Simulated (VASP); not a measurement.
Computed with PBE GGA, VASP's PBE PAW potentials (set 64) (plane waves; VASP).

The input files of a VASP run:

File KPOINTS:
```
Automatic mesh
0
Gamma
7 7 6
0 0 0
```

### POSCAR
```
SnSe
1
    2.1434056526    -5.9901719510     0.0000000000
    2.1434056526     5.9901719510     0.0000000000
    0.0000000000     0.0000000000     4.2884494808
Sn Se
2 2
Direct
  0.1287100000   0.8712900000   0.2500000000
  0.8712900000   0.1287100000   0.7500000000
  0.3532700000   0.6467300000   0.2500000000
  0.6467300000   0.3532700000   0.7500000000
```

**INCAR**
```
# general
SYSTEM  = SnSe
PREC    = Normal
ENCUT   = 400
LREAL   = .FALSE.
LASPH   = .TRUE.

# electronic loop
EDIFF   = 1E-5
NELM    = 100
NELMIN  = 4
ALGO    = Fast
LMAXMIX = 4

# smearing
ISMEAR  = 0
SIGMA   = 0.05

# functional
GGA     = PE

# ions
IBRION  = 2
NSW     = 20
ISIF    = 2
EDIFFG  = -0.03

# output
LWAVE   = .FALSE.
LCHARG  = .FALSE.
```

POTCAR, in this order: Sn Se (PBE.64 set). Program: vasp_std.

The resulting files:

OUTCAR:
```
 ion  position               nearest neighbor table
   1  0.129  0.871  0.250-   3 2.69   4 3.04   4 3.04   4 3.04   4 3.04   2 3.76   2 3.76
   2  0.871  0.129  0.750-   4 2.69   3 3.04   3 3.04   3 3.04   3 3.04   1 3.76   1 3.76
   3  0.353  0.647  0.250-   1 2.69   2 3.04   2 3.04   2 3.04   2 3.04
   4  0.647  0.353  0.750-   2 2.69   1 3.04   1 3.04   1 3.04   1 3.04
  LATTYP: Found a base centered orthorhombic cell.
 ALAT       =     4.2868113052
 B/A-ratio  =     2.7946982148
 C/A-ratio  =     1.0003821432
 Subroutine PRICEL returns:
 Original cell was already a primitive cell.
 Subroutine GETGRP returns: Found  8 space group operations
The static configuration has the point symmetry C_2h.
 The point group associated with its full space group is D_2h.
The dynamic configuration has the point symmetry C_2h.
 Subroutine INISYM returns: Found  8 space group operations
 Subroutine IBZKPT returns following result:
 Found     64 irreducible k-points:

 Following reciprocal coordinates:
            Coordinates               Weight
  0.000000  0.000000  0.000000      1.000000
  0.142857 -0.000000  0.000000      4.000000
  0.285714 -0.000000  0.000000      4.000000
  0.428571 -0.000000  0.000000      4.000000
  0.142857  0.142857  0.000000      2.000000
  0.285714  0.142857  0.000000      4.000000
  0.428571  0.142857  0.000000      4.000000
 -0.428571  0.142857  0.000000      4.000000
 -0.285714  0.142857  0.000000      4.000000
 -0.142857  0.142857  0.000000      2.000000
  0.285714  0.285714  0.000000      2.000000
  0.428571  0.285714  0.000000      4.000000
 -0.428571  0.285714  0.000000      4.000000
 -0.285714  0.285714  0.000000      2.000000
  0.428571  0.428571  0.000000      2.000000
 -0.428571  0.428571  0.000000      2.000000
  0.000000  0.000000  0.166667      2.000000
  0.142857 -0.000000  0.166667      8.000000
  0.285714 -0.000000  0.166667      8.000000
...
```

### OSZICAR
```
       N       E                     dE             d eps       ncg     rms          rms(c)
DAV:   1     0.772366171799E+02    0.77237E+02   -0.66989E+03  1792   0.939E+02
DAV:   2    -0.104814667326E+02   -0.87718E+02   -0.85136E+02  2422   0.156E+02
DAV:   3    -0.167332005043E+02   -0.62517E+01   -0.61889E+01  2386   0.472E+01
DAV:   4    -0.168163377911E+02   -0.83137E-01   -0.83066E-01  2082   0.586E+00
DAV:   5    -0.168179700517E+02   -0.16323E-02   -0.16313E-02  2398   0.699E-01    0.450E+00
RMM:   6    -0.163976662654E+02    0.42030E+00   -0.76089E-01  1794   0.367E+00    0.269E+00
RMM:   7    -0.163944888841E+02    0.31774E-02   -0.47518E-01  1794   0.274E+00    0.123E+00
RMM:   8    -0.163968535634E+02   -0.23647E-02   -0.99851E-02  1792   0.161E+00    0.329E-01
RMM:   9    -0.163888411477E+02    0.80124E-02   -0.24191E-02  1840   0.763E-01    0.737E-02
RMM:  10    -0.163894166014E+02   -0.57545E-03   -0.56087E-03  2007   0.310E-01    0.631E-02
RMM:  11    -0.163893293996E+02    0.87202E-04   -0.63797E-04  1820   0.141E-01    0.623E-03
RMM:  12    -0.163893400404E+02   -0.10641E-04   -0.10375E-04  1682   0.538E-02    0.477E-03
RMM:  13    -0.163893413837E+02   -0.13432E-05   -0.15360E-05  1194   0.206E-02
   1 F= -.16389341E+02 E0= -.16389341E+02  d E =-.163893E+02
       N       E                     dE             d eps       ncg     rms          rms(c)
DAV:   1    -0.163961430123E+02   -0.68030E-02   -0.37357E-01  1900   0.347E+00    0.195E-01
RMM:   2    -0.163975666584E+02   -0.14236E-02   -0.16473E-02  1793   0.820E-01    0.494E-02
RMM:   3    -0.163976643436E+02   -0.97685E-04   -0.15381E-03  1822   0.296E-01    0.301E-02
RMM:   4    -0.163976553855E+02    0.89581E-05   -0.27922E-04  1833   0.118E-01    0.123E-02
RMM:   5    -0.163976592858E+02   -0.39003E-05   -0.54029E-05  1512   0.500E-02
   2 F= -.16397659E+02 E0= -.16397659E+02  d E =-.831790E-02
       N       E                     dE             d eps       ncg     rms          rms(c)
DAV:   1    -0.163983874192E+02   -0.73203E-03   -0.61366E-01  1792   0.444E+00    0.248E-01
RMM:   2    -0.164007822287E+02   -0.23948E-02   -0.27392E-02  1793   0.106E+00    0.615E-02
RMM:   3    -0.164009602234E+02   -0.17799E-03   -0.26303E-03  1829   0.386E-01    0.382E-02
RMM:   4    -0.164009511859E+02    0.90374E-05   -0.48329E-04  1834   0.153E-01    0.160E-02
RMM:   5    -0.164009586039E+02   -0.74180E-05   -0.97332E-05  1724   0.653E-02
   3 F= -.16400959E+02 E0= -.16400959E+02  d E =-.116172E-01
       N       E                     dE             d eps       ncg     rms          rms(c)
DAV:   1    -0.164009686645E+02   -0.17479E-04   -0.25125E-03  2434   0.284E-01    0.132E-02
RMM:   2    -0.164009768636E+02   -0.81992E-05   -0.92756E-05  1577   0.609E-02    0.369E-03
RMM:   3    -0.164009778255E+02   -0.96191E-06   -0.73200E-06   978   0.205E-02    0.248E-03
RMM:   4    -0.164009781638E+02   -0.33824E-06   -0.78786E-07   644   0.724E-03
   4 F= -.16400978E+02 E0= -.16400978E+02  d E =-.116368E-01
       N       E                     dE             d eps       ncg     rms          rms(c)
DAV:   1    -0.164011615656E+02   -0.18374E-03   -0.57193E-03  1966   0.443E-01    0.202E-02
RMM:   2    -0.164011814622E+02   -0.19897E-04   -0.23279E-04  1711   0.968E-02    0.614E-03
RMM:   3    -0.164011844605E+02   -0.29983E-05   -0.29207E-05  1243   0.367E-02    0.793E-03
RMM:   4    -0.164011844522E+02    0.82636E-08   -0.40833E-06  1004   0.138E-02
   5 F= -.16401184E+02 E0= -.16401184E+02  d E =-.206288E-03
       N       E                     dE             d eps       ncg     rms          rms(c)
DAV:   1    -0.164014886816E+02   -0.30422E-03   -0.50934E-02  1912   0.132E+00    0.604E-02
RMM:   2    -0.164016684056E+02   -0.17972E-03   -0.21159E-03  1802   0.292E-01    0.186E-02
RMM:   3    -0.164016984895E+02   -0.30084E-04   -0.29060E-04  1786   0.112E-01    0.238E-02
RMM:   4    -0.164016982602E+02    0.22924E-06   -0.35193E-05  1343   0.418E-02
   6 F= -.16401698E+02 E0= -.16401698E+02  d E =-.720096E-03
```

### OUTCAR
```
------------------------ aborting loop because EDIFF is reached ----------------------------------------
  FORCE on cell =-STRESS in cart. coord.  units (eV):
  Direction    XX          YY          ZZ          XY          YZ          ZX
  --------------------------------------------------------------------------------------
  Total       -0.0210679      0.0601301      0.0196512      0.0000000      0.0000000      0.0000000
  in kB       -0.3065197      0.8748394      0.2859071      0.0000000      0.0000000      0.0000000
  external PRESSURE =       0.2847423 kB  Pullay stress =       0.0000000 kB
  volume of cell :      110.12
      direct lattice vectors                 reciprocal lattice vectors
     2.143405653 -5.990171951  0.000000000     0.233273622 -0.083470058  0.000000000
     2.143405653  5.990171951  0.000000000     0.233273622  0.083470058  0.000000000
     0.000000000  0.000000000  4.288449481     0.000000000  0.000000000  0.233184512
 POSITION                                       TOTAL-FORCE (eV/Angst)
 -----------------------------------------------------------------------------------
      2.14341      4.46281      1.07211         0.000000     -0.022474      0.000000
      2.14341     -4.46281      3.21634         0.000000      0.022474     -0.000000
      2.14341      1.72223      1.07211         0.000000     -0.016771     -0.000000
      2.14341     -1.72223      3.21634         0.000000      0.016771      0.000000
 -----------------------------------------------------------------------------------
    total drift:                                0.000000     -0.000000     -0.000000
  FREE ENERGIE OF THE ION-ELECTRON SYSTEM (eV)
  ---------------------------------------------------
  free  energy   TOTEN  =       -16.4016982602 eV

  energy  without entropy=      -16.4016982600  energy(sigma->0) =      -16.40169826

 reached required accuracy - stopping structural energy minimisation
```
(Selected blocks of OUTCAR.)

### CONTCAR
```
SnSe
   1.00000000000000
     2.1434056525999998   -5.9901719509999998    0.0000000000000000
     2.1434056525999998    5.9901719509999998    0.0000000000000000
     0.0000000000000000    0.0000000000000000    4.2884494807999998
  Sn              Se
     2     2
Direct
     0.1274890019035812    0.8725109980964187    0.2500000000000000
     0.8725109980964187    0.1274890019035812    0.7500000000000000
     0.3562454685436313    0.6437545314563687    0.2500000000000000
     0.6437545314563687    0.3562454685436313    0.7500000000000000
```

The structure comes from a computed database's SnSe entry (Cmcm); how it stands against other phases isn't given here. This run relaxes the ions in a fixed cell. Symmetry was kept, so distortions that lower it aren't found.
